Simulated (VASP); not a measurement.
# CsNbCl2 (P4/mmm) in VASP: single point with PBE

Aim: the single point of CsNbCl2 with PBE.

Everything below comes from runs of VASP 6.6.1. Logs are shortened: lines on timing, memory, paths and dates and some standing lists are left out, and cuts for length are marked.

## (1) The cell of the first run

It takes space group P4/mmm (No. 123, tetragonal). Conventional cell: a = 3.330 Å, b = 3.330 Å, c = 8.432 Å, α = 90.00°, β = 90.00°, γ = 90.00°. Around Cs (site symmetry 4/mmm) lie 4 Cs at 3.33 Å and 8 Cl at 3.61 Å. Nb (site symmetry 4/mmm) is surrounded by 8 Cl at 2.78 Å. Cl (site symmetry 4mm) is surrounded by 4 Nb at 2.78 Å and 1 Cl at 2.97 Å.

The cell was built by a generator and needn't be a form met in nature.

## (2) Single point, PBE (species swapped into the Er2GaCu type (P4/mmm, No. 123))

Contents of INCAR:

```
SYSTEM = CsNbCl2
PREC = Accurate ; ENCUT = 520
EDIFF = 1E-6 ; ISMEAR = 0
SIGMA = 0.1 ; LREAL = .FALSE.
LASPH = .TRUE. ; NELM = 100
ALGO = Fast ; ISIF = 2
LWAVE = .FALSE. ; LCHARG = .FALSE.
GGA = PE ; NBANDS = 26
```

Contents of KPOINTS:

```
Automatic mesh
0
G
  14 14 6
  0 0 0
```

Contents of POSCAR:

```
CsNbCl2
1.0
    3.3301416004      0.0000000000      0.0000000000
    0.0000000000      3.3301416004      0.0000000000
    0.0000000000      0.0000000000      8.4323029190
Cs Nb Cl
1 1 2
Direct
    0.5000000000      0.5000000000      0.5000000000
    0.5000000000      0.5000000000      0.0000000000
    0.0000000000      0.0000000000      0.8238094350
    0.0000000000      0.0000000000      0.1761905650
```

Potentials or basis: VASP PAW PBE potentials, release 64 (Cs_sv, Nb_sv, Cl).

Launch:

```
> cat potpaw_PBE.64/Cs_sv/POTCAR potpaw_PBE.64/Nb_sv/POTCAR potpaw_PBE.64/Cl/POTCAR > POTCAR
> mpirun -np 1 vasp_std > vasp.out
```

OUTCAR:

```text
SYSTEM = CsNbCl2
   PREC = Accurate
   ENCUT = 520
   EDIFF = 1E-6
   ISMEAR = 0
   LREAL = .FALSE.
   LASPH = .TRUE.
   NELM = 100
   ISIF = 2
   GGA = PE

 ion  position               nearest neighbor table
   1  0.500  0.500  0.500-
   2  0.500  0.500  0.000-   3 2.78   4 2.78   3 2.78   4 2.78   3 2.78   4 2.78   3 2.78   4 2.78

   3  0.000  0.000  0.824-   2 2.78   2 2.78   2 2.78   2 2.78
   4  0.000  0.000  0.176-   2 2.78   2 2.78   2 2.78   2 2.78

  LATTYP: Found a simple tetragonal cell.
 ALAT       =     3.3301416004
 C/A-ratio  =     2.5321154266

  Lattice vectors:

 A1 = (   3.3301416004,   0.0000000000,   0.0000000000)
 A2 = (   0.0000000000,   3.3301416004,   0.0000000000)
 A3 = (   0.0000000000,   0.0000000000,   8.4323029190)

Analysis of symmetry for initial positions (statically):
=====================================================================
 Subroutine PRICEL returns:
 Original cell was already a primitive cell.

 Routine SETGRP: Setting up the symmetry group for a
 simple tetragonal supercell.

 Subroutine GETGRP returns: Found 16 space group operations
 (whereof 16 operations were pure point group operations)
 out of a pool of 16 trial point group operations.

The static configuration has the point symmetry D_4h.

Analysis of symmetry for dynamics (positions and initial velocities):
=====================================================================
 Subroutine PRICEL returns:
 Original cell was already a primitive cell.

 Routine SETGRP: Setting up the symmetry group for a
 simple tetragonal supercell.

 Subroutine GETGRP returns: Found 16 space group operations
 (whereof 16 operations were pure point group operations)
 out of a pool of 16 trial point group operations.

The dynamic configuration has the point symmetry D_4h.

 Subroutine INISYM returns: Found 16 space group operations
 (whereof 16 operations are pure point group operations),
 and found     1 'primitive' translations

----------------------------------------------------------------------------------------

                                     Primitive cell

  volume of cell :      93.5129

  direct lattice vectors                    reciprocal lattice vectors
     3.330141600  0.000000000  0.000000000     0.300287531  0.000000000  0.000000000
     0.000000000  3.330141600  0.000000000     0.000000000  0.300287531  0.000000000
     0.000000000  0.000000000  8.432302919     0.000000000  0.000000000  0.118591565

  length of vectors
     3.330141600  3.330141600  8.432302919     0.300287531  0.300287531  0.118591565

  position of ions in fractional coordinates (direct lattice)
     0.500000000  0.500000000  0.500000000
     0.500000000  0.500000000  0.000000000
     0.000000000  0.000000000  0.823809435
     0.000000000  0.000000000  0.176190565

  ion indices of the primitive-cell ions
   primitive index   ion index
                 1           1
                 2           2
                 3           3
                 4           4

----------------------------------------------------------------------------------------

 KPOINTS: Automatic mesh

Automatic generation of k-mesh.
 Grid dimensions read from file:
 generate k-points for:   14   14    6

 Generating k-lattice:

  Cartesian coordinates                     Fractional coordinates (reciprocal lattice)
     0.021449109  0.000000000  0.000000000     0.071428571  0.000000000  0.000000000
     0.000000000  0.021449109  0.000000000     0.000000000  0.071428571  0.000000000
     0.000000000  0.000000000  0.019765261     0.000000000  0.000000000  0.166666667

  Length of vectors
     0.021449109  0.021449109  0.019765261

  Shift w.r.t. Gamma in fractional coordinates (k-lattice)
     0.000000000  0.000000000  0.000000000

 Subroutine IBZKPT returns following result:
 ===========================================

 Found    144 irreducible k-points:

 Following reciprocal coordinates:
            Coordinates               Weight
  0.000000  0.000000  0.000000      1.000000
  0.071429  0.000000  0.000000      4.000000
  0.142857  0.000000  0.000000      4.000000
  0.214286  0.000000  0.000000      4.000000
  0.285714  0.000000  0.000000      4.000000
  0.357143  0.000000  0.000000      4.000000
[... 16 lines left out ...]
  0.285714  0.214286  0.000000      8.000000
  0.357143  0.214286  0.000000      8.000000
 [... further k-points ...]
   k-points           NKPTS =    144   k-points in BZ     NKDIM =    144   number of bands    NBANDS=     26
   number of dos      NEDOS =    301   number of ions     NIONS =      4
   total plane-waves  NPLWV =  50176
   dimension x,y,z NGX =    28 NGY =   28 NGZ =   64
   dimension x,y,z NGXF=    56 NGYF=   56 NGZF=  128
   ions per type =               1   1   2
   NGX,Y,Z   is equivalent  to a cutoff of  13.98, 13.98, 12.62 a.u.
   NGXF,Y,Z  is equivalent  to a cutoff of  27.96, 27.96, 25.24 a.u.
 SYSTEM =  CsNbCl2
   PREC   = accura    normal or accurate (medium, high low for compatibility)
   ISTART =      0    job   : 0-new  1-cont  2-samecut
   ICHARG =      2    charge: 1-file 2-atom 10-const
   ISPIN  =      1    spin polarized calculation?
   LNONCOLLINEAR =      F non collinear calculations
   LSORBIT =      F    spin-orbit coupling
   LASPH  =      T    aspherical Exc in radial PAW
   ENCUT  =  520.0 eV  38.22 Ry    6.18 a.u.   6.19  6.19 15.68*2*pi/ulx,y,z
   NELM   =    100;   NELMIN=  2; NELMDL= -5     # of ELM steps
   EDIFF  = 0.1E-05   stopping-criterion for ELM
   LREAL  =      F    real-space projection
   EDIFFG = 0.1E-04   stopping-criterion for IOM
   NSW    =      0    number of steps for IOM
   IBRION =     -1    ionic relax: 0-MD 1-quasi-New 2-CG
   NFREE  =      0    steps in history (QN), initial steepest desc. (CG)
   ISIF   =      2    stress and relaxation
   ISYM   =      2    0-nonsym 1-usesym 2-fastsym
   POTIM  = 0.5000    time-step for ionic-motion
   TEBEG  =    0.0;   TEEND  =   0.0 temperature during run
   PSTRESS=    0.0 pullay stress
   NELECT =      36.0000    total number of electrons
   NUPDOWN=      -1.0000    fix difference up-down
   EMIN   =  10.00;   EMAX   =-10.00  energy-range for DOS
   EFERMI =   0.00;   METHOD = LEGACY
   ISMEAR =     0;   SIGMA  =   0.10  broadening in eV -4-tet -1-fermi 0-gaus
   EFERMI_NEDOS =   21; number of points for ismear=-14 and -15
   IALGO  =     68    algorithm
   IMIX   =      4    mixing-type and parameters
     AMIX     =   0.40;   BMIX     =  1.00
     AMIX_MAG =   1.60;   BMIX_MAG =  1.00
  volume/ion in A,a.u.               =      23.38       157.76
  Fermi-wavevector in a.u.,A,eV,Ry     =   1.190927  2.250526 19.297239  1.418307
  Thomas-Fermi vector in A             =   2.327000
   LORBIT       =      0    0 simple, 1 ext, 2 COOP (PROOUT), +10 PAW based schemes
   GGA     = PE    functional components
   LHFCALC =     F    Hartree Fock is set to
   AEXX    =    0.0000 exact exchange contribution
   IVDW    =     0    specifies the selected vdW correction
   LEPSILON=     F    determine dielectric tensor
   LRPA    =     F    only Hartree local field effects (RPA)
 non-spin polarized calculation
 RMM-DIIS sequential band-by-band and
 Gauss-broadening in eV      SIGMA  =   0.10
  energy-cutoff  :      520.00
  volume of cell :       93.51
 maximum number of plane-waves:      2552
 NGX is ok and might be reduce to    28
   NGX = 13   NGY = 13   NGZ = 31

 number of electron      36.0000008 magnetization

 Free energy of the ion-electron system (eV)
  ---------------------------------------------------
  ext. energy  EPLUGINS =         0.00000000
  ---------------------------------------------------
  free energy    TOTEN  =       -15.81523470 eV

  energy without entropy =      -15.78594023  energy(sigma->0) =      -15.80058747

 E-fermi :   7.8411     XC(G=0): -10.1264

 val. band max:        7.8400261469   @ k =   0.3571   0.2857   0.3333
 cond. band min:       7.8483759908   @ k =   0.3571   0.2857   0.5000
 fundamental gap:      0.0083498439
 Fermi energy:         7.8411446651

 k-point     1 :       0.0000    0.0000    0.0000
  band No.  band energies     occupation
      1     -48.2885      2.00000
      2     -24.3422      2.00000
      3     -24.3422      2.00000
      4     -24.2723      2.00000
      5     -17.0707      2.00000
      6     -11.1050      2.00000
[... 18 lines left out ...]
     25      11.1140      0.00000
     26      12.7407      0.00000

 k-point     2 :       0.0714    0.0000    0.0000
  band No.  band energies     occupation
      1     -48.2877      2.00000
      2     -24.3551      2.00000
      3     -24.3410      2.00000
      4     -24.2705      2.00000
      5     -17.0460      2.00000
      6     -11.0776      2.00000
[... 18 lines left out ...]
     25      11.3939      0.00000
     26      12.7222      0.00000

 k-point     3 :       0.1429    0.0000    0.0000
  band No.  band energies     occupation
      1     -48.2852      2.00000
      2     -24.3911      2.00000
      3     -24.3376      2.00000
      4     -24.2653      2.00000
      5     -16.9754      2.00000
      6     -10.9998      2.00000
[... 18 lines left out ...]
     25      11.9157      0.00000
     26      12.3484      0.00000

 k-point     4 :       0.2143    0.0000    0.0000
  band No.  band energies     occupation
      1     -48.2817      2.00000
      2     -24.4428      2.00000
      3     -24.3328      2.00000
      4     -24.2578      2.00000
      5     -16.8698      2.00000
      6     -10.8849      2.00000
[... 18 lines left out ...]
     25      11.1807      0.00000
     26      11.8204      0.00000

 k-point     5 :       0.2857    0.0000    0.0000
  band No.  band energies     occupation
      1     -48.2778      2.00000
      2     -24.4995      2.00000
      3     -24.3275      2.00000
      4     -24.2495      2.00000
      5     -16.7471      2.00000
      6     -10.7534      2.00000
[... 18 lines left out ...]
     25      11.4851      0.00000
     26      12.2545      0.00000

 k-point     6 :       0.3571    0.0000    0.0000
  band No.  band energies     occupation
      1     -48.2742      2.00000
      2     -24.5501      2.00000
      3     -24.3227      2.00000
      4     -24.2419      2.00000
      5     -16.6312      2.00000
      6     -10.6313      2.00000
[... 427 lines left out ...]
 k-point    21 :       0.5000    0.1429    0.0000
  band No.  band energies     occupation
      1     -48.2677      2.00000
      2     -24.5884      2.00000
      3     -24.3626      2.00000
      4     -24.2295      2.00000
      5     -16.4254      2.00000
      6     -10.4793      2.00000
[... 18 lines left out ...]
     25      11.7347      0.00000
     26      12.4789      0.00000

 k-point    22 :       0.2143    0.2143    0.0000
  band No.  band energies     occupation
      1     -48.2749      2.00000
      2     -24.4360      2.00000
      3     -24.4238      2.00000
      4     -24.2446      2.00000
      5     -16.6715      2.00000
      6     -10.7185      2.00000
[... 18 lines left out ...]
     25      11.5698      0.00000
     26      11.6295      0.00000

 k-point    23 :       0.2857    0.2143    0.0000
  band No.  band energies     occupation
      1     -48.2711      2.00000
      2     -24.4853      2.00000
      3     -24.4219      2.00000
      4     -24.2371      2.00000
      5     -16.5506      2.00000
      6     -10.6202      2.00000
[... 18 lines left out ...]
     25      11.6637      0.00000
     26      12.0402      0.00000

 k-point    24 :       0.3571    0.2143    0.0000
  band No.  band energies     occupation
      1     -48.2676      2.00000
      2     -24.5338      2.00000
      3     -24.4156      2.00000
      4     -24.2303      2.00000
      5     -16.4364      2.00000
      6     -10.5294      2.00000
[... 18 lines left out ...]
     25      11.6225      0.00000
     26      11.9859      0.00000

 [... further k-points ...]

------------------------ aborting loop because EDIFF is reached ----------------------------------------

  FORCE on cell =-STRESS in cart. coord.  units (eV):
  Direction    XX          YY          ZZ          XY          YZ          ZX
  --------------------------------------------------------------------------------------
  -------------------------------------------------------------------------------------
  Total        0.0631524      0.0631524      0.0383843      0.0000000      0.0000000      0.0000000
  in kB        1.0820040      1.0820040      0.6576460      0.0000000      0.0000000      0.0000000
  external PRESSURE =       0.9405513 kB  Pullay stress =       0.0000000 kB

 VOLUME and BASIS-vectors are now :
 -----------------------------------------------------------------------------
  energy-cutoff  :      520.00
  volume of cell :       93.51
      direct lattice vectors                 reciprocal lattice vectors
     3.330141600  0.000000000  0.000000000     0.300287531  0.000000000  0.000000000
     0.000000000  3.330141600  0.000000000     0.000000000  0.300287531  0.000000000
     0.000000000  0.000000000  8.432302919     0.000000000  0.000000000  0.118591565

 POSITION                                       TOTAL-FORCE (eV/Angst)
 -----------------------------------------------------------------------------------
      1.66507      1.66507      4.21615         0.000000      0.000000      0.000000
      1.66507      1.66507      0.00000         0.000000      0.000000      0.000000
      0.00000      0.00000      6.94661         0.000000      0.000000     -0.000131
      0.00000      0.00000      1.48569        -0.000000     -0.000000      0.000131
 -----------------------------------------------------------------------------------
    total drift:                                0.000000      0.000000     -0.000000

  FREE ENERGIE OF THE ION-ELECTRON SYSTEM (eV)
  ---------------------------------------------------
  free  energy   TOTEN  =       -15.8152346988 eV

  energy  without entropy=      -15.7859402339  energy(sigma->0) =      -15.80058747
```

Run time: 5.3 min. Hardware: 1 thread of Intel Xeon Platinum 8488C (Sapphire Rapids), shared host; peak memory 0.46 GiB.

What came out:

| Item | Value |
| --- | --- |
| Free energy | -15.8152 eV |
| Pressure | 0.1 GPa |
| Band gap on the k mesh | none (metal or under the smearing width) |
